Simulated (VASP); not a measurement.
Output of a VASP run:

### OSZICAR
```
       N       E                     dE             d eps       ncg     rms          rms(c)
DAV:   1     0.166345032541E+03    0.16635E+03   -0.10421E+04  1456   0.145E+03
DAV:   2    -0.136802406373E+02   -0.18003E+03   -0.17276E+03  1741   0.493E+02
DAV:   3    -0.234105109486E+02   -0.97303E+01   -0.95104E+01  2070   0.974E+01
DAV:   4    -0.239726167005E+02   -0.56211E+00   -0.56154E+00  2222   0.236E+01
DAV:   5    -0.239875559256E+02   -0.14939E-01   -0.14936E-01  2093   0.302E+00    0.122E+01
DAV:   6    -0.207069472709E+02    0.32806E+01   -0.16617E+01  2325   0.380E+01    0.463E+00
DAV:   7    -0.205187473293E+02    0.18820E+00   -0.10243E+00  2176   0.108E+01    0.254E+00
DAV:   8    -0.205021461298E+02    0.16601E-01   -0.19929E-01  2114   0.504E+00    0.788E-01
DAV:   9    -0.204989275320E+02    0.32186E-02   -0.32118E-02  2078   0.210E+00    0.462E-01
DAV:  10    -0.204988958337E+02    0.31698E-04   -0.20181E-03  2160   0.587E-01    0.129E-01
DAV:  11    -0.204988144503E+02    0.81383E-04   -0.69503E-04  2170   0.275E-01    0.451E-02
DAV:  12    -0.204988128726E+02    0.15777E-05   -0.49842E-05  1872   0.770E-02    0.628E-03
DAV:  13    -0.204988127364E+02    0.13621E-06   -0.32295E-06  1726   0.227E-02
   1 F= -.20498813E+02 E0= -.20498696E+02  d E =-.351106E-03
```

**OUTCAR**
```
------------------------ aborting loop because EDIFF is reached ----------------------------------------
  FORCE on cell =-STRESS in cart. coord.  units (eV):
  Direction    XX          YY          ZZ          XY          YZ          ZX
  --------------------------------------------------------------------------------------
  Total       -1.5780690     -1.5780690     -1.5780690      0.0000000      0.0000000      0.0000000
  in kB     -112.6425530   -112.6425530   -112.6425530      0.0000000      0.0000000      0.0000000
  external PRESSURE =    -112.6425530 kB  Pullay stress =       0.0000000 kB
  volume of cell :       22.45
      direct lattice vectors                 reciprocal lattice vectors
     0.000000000  2.238900000  2.238900000    -0.223323954  0.223323954  0.223323954
     2.238900000  0.000000000  2.238900000     0.223323954 -0.223323954  0.223323954
     2.238900000  2.238900000  0.000000000     0.223323954  0.223323954 -0.223323954
  FREE ENERGIE OF THE ION-ELECTRON SYSTEM (eV)
  ---------------------------------------------------
  free  energy   TOTEN  =       -20.4988127364 eV

  energy  without entropy=      -20.4984616299  energy(sigma->0) =      -20.49869570
```
(Selected blocks of OUTCAR.)

**POSCAR**
```
NbN
1
    0.0000000000     2.2389000000     2.2389000000
    2.2389000000     0.0000000000     2.2389000000
    2.2389000000     2.2389000000     0.0000000000
Nb N
1 1
Direct
  0.0000000000   0.0000000000   0.0000000000
  0.5000000000   0.5000000000   0.5000000000
```

**Question.** Write an INCAR and KPOINTS that could have produced this output.

**Answer.** This is not unique; one that fits is the input of the run itself, PBE GGA, plane waves, VASP's PBE PAW potentials (set 64).

### INCAR
```
SYSTEM = NbN
PREC = Accurate; ENCUT = 520; LREAL = .FALSE.
LASPH = .TRUE.
EDIFF = 1E-6; NELM = 100; ALGO = Normal
LMAXMIX = 4
ISMEAR = 1; SIGMA = 0.1
GGA = PE
ISIF = 2
LWAVE = .FALSE.; LCHARG = .FALSE.
```

**KPOINTS**
```
kpoints
0
gamma
  11 11 11
```

POTCAR, in this order: Nb_sv N (PBE.64 set). Program: vasp_std.

The compound is NbN in the rock salt structure, the cubic δ form, which competes with hexagonal ones. The cell was not relaxed at this level. VASP warned that the highest band is occupied, so more bands are needed.
